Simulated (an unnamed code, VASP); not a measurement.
# CF (F-CC-F chair bilayer, AB): VASP beside the unnamed code

Wanted: the spread between two codes on one cell, functional and k mesh. The structure shown is the end of the unnamed-code relaxation below.

Calculated with the unnamed code; plane waves, with VASP 6.6.1 beside it; PBE with D3(BJ).

**1. The starting structure**

The cell holds 8 atoms: 4 F and 4 C. Cell: a = 2.598 Å, b = 2.598 Å, c = 49.033 Å, α = 90.0°, β = 90.0°, γ = 120.0°. Vacuum lies along c.

**2. The unnamed code: relaxation, PBE with D3(BJ)**

The unnamed code runs on its PAW soft_1 files.

This run makes the geometry at which the two programs are then compared.

Contents of input.yaml:

```yaml
crystal:
  lattice:
    - [2.508, 0.0, 0.0]
    - [-1.254, 2.1719917127, 0.0]
    - [0.0, 0.0, 49.0333333347]
  atoms:
    - { symbol: F, position: [0.6666666667, 0.3333333333, 0.407885792] }
    - { symbol: C, position: [0.6666666667, 0.3333333333, 0.4350101972] }
    - { symbol: C, position: [0.3333333333, 0.6666666667, 0.4453433039] }
    - { symbol: F, position: [0.3333333333, 0.6666666667, 0.4724677091] }
    - { symbol: F, position: [0.0, 0.0, 0.5275322909] }
    - { symbol: C, position: [0.0, 0.0, 0.5546566961] }
    - { symbol: C, position: [0.6666666667, 0.3333333333, 0.5649898028] }
    - { symbol: F, position: [0.6666666667, 0.3333333333, 0.592114208] }
  periodic: [true, true, false]
kpoints:
  mp_grid: { grid: [18, 18, 1] }
hamiltonian:
  xc: pbe
  dispersion: d3bj
  pseudopotentials: { kind: paw, paw: { folder: soft_1 } }
scf:
  occupations: { method: fermi_dirac, width: 0.05 }
  convergence: { dr2_threshold: 1.0e-09 }
relax:
  f_tol: 0.004
  max_steps: 90
  cell: {}
output:
  write_potential: true
  write_density: true
  volumetric_format: npy
```

Started as:

```bash
> dft run input.yaml --threads 4 --pin off --max-ram 6144MiB --backend cpu --events-out ev --progress --plain --runs-dir out
```

Numbers of over 12 decimals in the logs are rounded to 6 here.

The log of the run:

```text
Warning: relax.cell: scf.convergence.dr2_threshold = 1e-9 eV is looser than the 2.20831122508e-10 eV advised for a relaxation that steers and ends on the stress (1e-10 eV for each atom of the cell: 8, times the square of relax.cell.stress_2d_tol = 0.05 N/m over 19.0 Å (the atoms' height at the walk's start and 5 Å past either face), 2.627e-2 GPa, over a crystal's default 0.05). What an SCF threshold leaves in a stress goes as its square root, and in the free energy as the threshold itself, and one threshold admits the most on a small cell: [figures from the program's tests cut] Set scf.convergence.dr2_threshold to 2.20831122508e-10 eV or tighter. [rest of the remark cut]
Engine: dft, aarch64-unknown-linux-gnu
Pseudopotentials: kind: paw
Pseudopotential: F, paw, valence charge 7, recommended cutoff 420 eV (normal), soft_1/F.paw
Pseudopotential: C, paw, valence charge 4, recommended cutoff 420 eV (normal), soft_1/C.paw
Functional definition: PBE
  parameter kappa = 0.804
  parameter beta = 0.066725
  exchange = pbe_x(kappa = kappa, mu = beta*pi^2/3)
  correlation = pbe_c(beta = beta)
Crystal: 8 atoms, lattice volume = 267.102 Å³
Basis set: ecut = 420 eV, 5233 PW (Γ), exchange–correlation on 36×36×720 points (8 copies of the dense FFT grid, shifted against one another)
Bands: 30, of which v1, the nominal top of the filled ones, is band 22 counted from 1 (21 counted from 0)
Symmetry: 12 space group operations
Space group: P-3m1 (ITA 164), of the structure as read, at distance tolerance 6.4e-5 Å
k-points: 37 of 324
Non-local potential: F, projectors of the file, l = 0: 2, l = 1: 2, l = 2: 1
Non-local potential: C, projectors of the file, l = 0: 2, l = 1: 2, l = 2: 1
PAW form: soft (Blöchl's): semilocal exchange-correlation on the pseudo side does not see the compensation charge
PAW one-centre angular grid: F, 110 points (default); XC on 64 Gauss nodes
PAW one-centre angular grid: C, 110 points (default); XC on 64 Gauss nodes
Initial density: superposition of atomic densities (neutral atoms: chi_scale 0, normalization atom)
Initial wavefunctions: pseudopotential atomic-orbital guess
Functional: x = pbe(κ = 0.804, μ = 0.219515), c = pbe(β = 0.066725)
SCF iter   1: F=—  HF=-4234.624459 eV  |F-HF|=—  |Δ(HF+E_count)|=         —  Δρ=6.72e-2  dr2=5.45e0  ethr=3.10e-3  ⟨swp⟩=11.9  Hψ=8203  notcnv=0  defer=16
preconditioner: auto → Resta (q_TF=auto, 2.020 Å⁻¹)  ε∞=1.6  [insulator: Δε(μ)=3.782 eV  Ē_g=19.753 eV  σ=0.050 eV  W_gap=1.00  n_scr=30 (ndim 8)  ℏωp=15.1 eV  f_vac=0.759  D(μ)=0.00/eV (n_scr^D=0)  ε∞_Penn≈1.6  vacuum switching on, ρ_ref=2.8e-2 e/Å³]
SCF iter   2: F=—  HF=-4233.095567 eV  |F-HF|=—  |Δ(HF+E_count)|=    1.53e0  Δρ=2.92e-2  dr2=9.25e-1  ethr=3.10e-3  ⟨swp⟩=3.4  Hψ=2636  notcnv=0  defer=108
SCF iter   3: F=—  HF=-4232.945186 eV  |F-HF|=—  |Δ(HF+E_count)|=   1.50e-1  Δρ=1.22e-2  dr2=2.84e-1  ethr=2.10e-3  ⟨swp⟩=4.2  Hψ=3190  notcnv=0  defer=114
SCF iter   4: F=—  HF=-4232.880425 eV  |F-HF|=—  |Δ(HF+E_count)|=   6.48e-2  Δρ=2.04e-3  dr2=4.37e-3  ethr=6.45e-4  ⟨swp⟩=3.5  Hψ=2465  notcnv=0  defer=114
SCF iter   5: F=—  HF=-4232.881694 eV  |F-HF|=—  |Δ(HF+E_count)|=   1.27e-3  Δρ=3.43e-4  dr2=1.26e-4  ethr=9.94e-6  ⟨swp⟩=3.3  Hψ=2719  notcnv=0  defer=114
SCF iter   6: F=—  HF=-4232.881749 eV  |F-HF|=—  |Δ(HF+E_count)|=   5.50e-5  Δρ=1.66e-4  dr2=8.44e-5  ethr=2.87e-7  ⟨swp⟩=3.4  Hψ=2398  notcnv=0  defer=114
SCF iter   7: F=—  HF=-4232.881729 eV  |F-HF|=—  |Δ(HF+E_count)|=   1.93e-5  Δρ=6.24e-5  dr2=7.68e-6  ethr=1.92e-7  ⟨swp⟩=2.6  Hψ=1724  notcnv=0  defer=114
SCF iter   8: F=—  HF=-4232.881725 eV  |F-HF|=—  |Δ(HF+E_count)|=   4.79e-6  Δρ=1.43e-5  dr2=3.51e-7  ethr=1.74e-8  ⟨swp⟩=3.6  Hψ=2271  notcnv=0  defer=114
SCF iter   9: F=—  HF=-4232.881670 eV  |F-HF|=—  |Δ(HF+E_count)|=   5.40e-5  Δρ=3.06e-6  dr2=2.03e-8  ethr=7.98e-10  ⟨swp⟩=3.5  Hψ=2381  notcnv=0  defer=114
SCF iter  10: F=-4232.881670 eV  HF=-4232.881670 eV  |F-HF|=5.73e-10  |Δ(HF+E_count)|=   2.10e-9  Δρ=5.29e-7  dr2=2.92e-10  ethr=2.27e-12  ⟨swp⟩=10.3  Hψ=9759  notcnv=0
SCF 1 converged in 10 iterations: F = -4232.881670 eV  dr2 = 2.92e-10
  greatest PAW one-centre occupation: 0.934 electrons in one spin orbital (limit 2), on the F atom at site 4 (counted from 0), in its partial waves of l = 0
[...]
SCF iter   7: F=-4233.275402 eV  HF=-4233.275402 eV  |F-HF|=1.14e-10  |Δ(HF+E_count)|=  4.92e-10  Δρ=3.91e-7  dr2=2.56e-10  ethr=2.27e-12  ⟨swp⟩=10.8  Hψ=8230  notcnv=0
SCF 10 converged in 7 iterations: F = -4233.275402 eV  dr2 = 2.56e-10
relax step  10: F+E_penalty+E_count = -4233.27540241 eV  Δ(F+E_penalty+E_count) = +6.673e-5 eV  max|allowed force component| = 4.044e-4 eV/Å  Δτ_max = 0.0016 Å  P = +0.007 N/m  Ω = 286.551 Å³  energy of the carried Pulay correction = -1.428e-3 eV  fix = [c, alpha, beta]  reactions: c +0.000 N/m  (7 SCF iters, accepted)
iter 1 solved again at ethr=1.61e-7 eV; its pass at ethr=3.10e-3 eV (dr2=7.07e-5 eV) is discarded
SCF iter   1: F=—  HF=-4233.276635 eV  |F-HF|=—  |Δ(HF+E_count)|=         —  Δρ=3.02e-5  dr2=2.78e-7  ethr=1.61e-7  ⟨swp⟩=5.7  Hψ=13252  notcnv=0
preconditioner: auto → Resta (q_TF=auto, 1.996 Å⁻¹)  ε∞=1.6  [insulator: Δε(μ)=3.085 eV  Ē_g=18.387 eV  σ=0.050 eV  W_gap=1.00  n_scr=30 (ndim 8)  ℏωp=14.6 eV  f_vac=0.760  D(μ)=0.00/eV (n_scr^D=0)  ε∞_Penn≈1.6  vacuum switching on, ρ_ref=2.5e-2 e/Å³]
SCF iter   2: F=—  HF=-4233.276820 eV  |F-HF|=—  |Δ(HF+E_count)|=   1.86e-4  Δρ=1.37e-5  dr2=6.86e-8  ethr=6.32e-10  ⟨swp⟩=3.6  Hψ=2856  notcnv=0
SCF iter   3: F=—  HF=-4233.276894 eV  |F-HF|=—  |Δ(HF+E_count)|=   7.35e-5  Δρ=5.02e-6  dr2=2.12e-8  ethr=1.56e-10  ⟨swp⟩=3.2  Hψ=2337  notcnv=0
iter 4 met the thresholds in force, and the SCF goes on: an eigenvalue changes by 16.14 meV, over its tolerance of 1.17 meV (output.eigenvalues, Limitations)
SCF iter   4: F=-4233.276908 eV  HF=-4233.276907 eV  |F-HF|=1.25e-6  |Δ(HF+E_count)|=   1.34e-5  Δρ=7.98e-7  dr2=6.20e-10  ethr=2.27e-12  ⟨swp⟩=19.8  Hψ=11512  notcnv=0
SCF iter   5: F=-4233.276908 eV  HF=-4233.276908 eV  |F-HF|=6.16e-9  |Δ(HF+E_count)|=   1.25e-6  Δρ=2.54e-7  dr2=2.28e-10  ethr=1.41e-12  ⟨swp⟩=11.8  Hψ=8598  notcnv=0
SCF 11 converged in 5 iterations: F = -4233.276908 eV  dr2 = 2.28e-10
relax step  11: F+E_penalty+E_count = -4233.27690845 eV  Δ(F+E_penalty+E_count) = -1.506e-3 eV  max|allowed force component| = 2.901e-4 eV/Å  Δτ_max = 0.0000 Å  P = +0.030 N/m  Ω = 286.551 Å³  fix = [c, alpha, beta]  reactions: c +0.000 N/m  stress off target by 3.02e-2 N/m on what of the cell is left free  SCF on the basis re-selected at this cell (its energy is not comparable with the rows above)  (5 SCF iters)
basis re-selected at this cell: Δ(F+E_penalty+E_count) = -1.506e-3 eV, ΔP = +0.023 N/m vs the last step (what re-selecting the basis moved, of the pressure what is left beyond the Pulay correction that the steps carried, after the strain that the cell walked since its last selection, with what the two solves' SCF thresholds leave and, on support functions, any second-order correction that the steps lacked; it is no m [...]
WARN: The output density's exchange-correlation potential varies sharply where the density is thin. Do not read a vacuum level from v_tot or v_xc, or from such a field of the output density. On a cell that repeats whose density bears no net charge and no dipole along the vacuum's axis use v_es (v_loc + v_h of the components); under efield.dipole_correction with no amplitude use v_es + v_field, which holds any externa [...]
SCF converged after 5 iterations
an eigenvalue changed by more than its tolerance at an iteration that met the thresholds in force, so the SCF went on 1 time: the last check found none over its tolerance
Free energy (F): -4233.276908 eV
Harris-Foulkes:  -4233.276908 eV  (|F-HF|=6.16e-9)
Internal energy: -4233.276908 eV  (E = F + TS)
E sigma→0 (E₀):  -4233.276908 eV
Fermi energy:    -6.118675 eV
--- Per-component energies (eV) ---
  E_band       = -764.737817
  E_kinetic    = 1138.211780
  E_local      = -257568.648621  (includes V_loc(G=0)·N_el)
  E_nonlocal   = 440.049397
  E_hartree    = 128084.584676
  E_xc         = -493.222729
  E_vxc        = -623.376960  (∫ρ·V_xc dr)
  E_paw        = -1217.971845  (= ΣΔE_a)
  E_vpaw       = -320.143059  (= ΣTr[D̂ρ^β])
  E_aug_tail   = 0.002890  (compensation charges beyond the density's cutoff)
  E_ewald      = 125384.362738
  E_disp       = -0.645194  (pairwise vdW)
  E_smearing   = -0.000000  (= −TS)
  E_closure    = 0.000000  (closes the sum)
  Σ components = -4233.276908   (vs F -4233.276908, Δ=0.00e0)
--- Forces (eV/Å), atoms counted from 1 ---
  atom   1  F      0.00000000    -0.00000000    -0.00022539
  atom   2  C      0.00000000     0.00000000    -0.00015449
  atom   3  C      0.00000000    -0.00000000    -0.00005868
  atom   4  F     -0.00000000     0.00000000    -0.00029009
  atom   5  F      0.00000000    -0.00000000     0.00029009
  atom   6  C      0.00000000     0.00000000     0.00005868
  atom   7  C      0.00000000    -0.00000000     0.00015449
  atom   8  F      0.00000000     0.00000000     0.00022539
  max |Σ_I F_I| component: 4.63e-18 eV/Å
--- 2D stress c σ (N/m, compression-positive) ---
        0.030185      -0.000000       0.000000
       -0.000000       0.030185       0.000000
        0.000000       0.000000       0.000000
  P = ½ c Tr σ = 0.0302 N/m
--- Band table (eV; the first three rows and the last of 37) ---
  k-point 0: bands = [... 18 lower, -7.7104, -7.7104, -7.7034, -7.7034, -4.6188, -4.3470, -0.3051, -0.3051, ... 4 higher]
  k-point 1: bands = [... 18 lower, -7.9304, -7.9232, -7.7882, -7.7804, -4.4408, -4.1673, -0.2887, -0.2807, ... 4 higher]
  k-point 2: bands = [... 18 lower, -8.4692, -8.4631, -7.9882, -7.9786, -4.0239, -3.7580, -0.2368 (-0.2367°), -0.2057 (-0.2057°), ... 4 higher]
  k-point 36: bands = [... 18 lower, -11.3700, -11.3140, -10.7053, -10.7053, 1.2155, 1.2199, 1.2199, 1.2266, ... 4 higher]
  ° read free of the cell's end (the report's vacuum.weakly_bound_levels)
--- Relaxed structure (9 steps of the walk, 9 accepted, 2 SCFs on fresh bases) ---
  F+E_penalty+E_count = -4233.27690845 eV   max|allowed force component| = 2.901e-4 eV/Å   (the final SCF, on the basis selected at the relaxed cell)
  cell:  # Å, volume = 286.5506 Å³
    - [2.597704, 0, 0]
    - [-1.298852, 2.249678, 0]
    - [0, 0, 49.0333333347]
  atoms:
    - { symbol: F, position: [0.666667, 0.333333, 0.406445] }
    - { symbol: C, position: [0.666667, 0.333333, 0.434433] }
    - { symbol: C, position: [0.333333, 0.666667, 0.444464] }
    - { symbol: F, position: [0.333333, 0.666667, 0.472445] }
    - { symbol: F, position: [2.312964634097209e-18, 1.3877787809430065e-17, 0.527555] }
    - { symbol: C, position: [2.312964634097217e-18, 1.3877787809430072e-17, 0.555536] }
    - { symbol: C, position: [0.666667, 0.333333, 0.565567] }
    - { symbol: F, position: [0.666667, 0.333333, 0.593555] }
```

Run time: 54 s. Hardware: 4 threads of Arm Neoverse V2, shared host; peak memory 0.75 GiB.

[end of part 1 of 2]

[Lines on the potential files, build, host, timing and source positions are cut from VASP's logs without a mark.]

[Logs are printed without paths, hosts, clocks, repeated set-up lines and the standing remarks that a program may print on its own settings, such as how far it seeks lower states.]

[Hosts, paths, dates, database ids (printed as entryN), source tags and the programs' standing remarks are cut or masked in the printed files.]

[VASP runs that did not converge can be left out without a line of their own.]
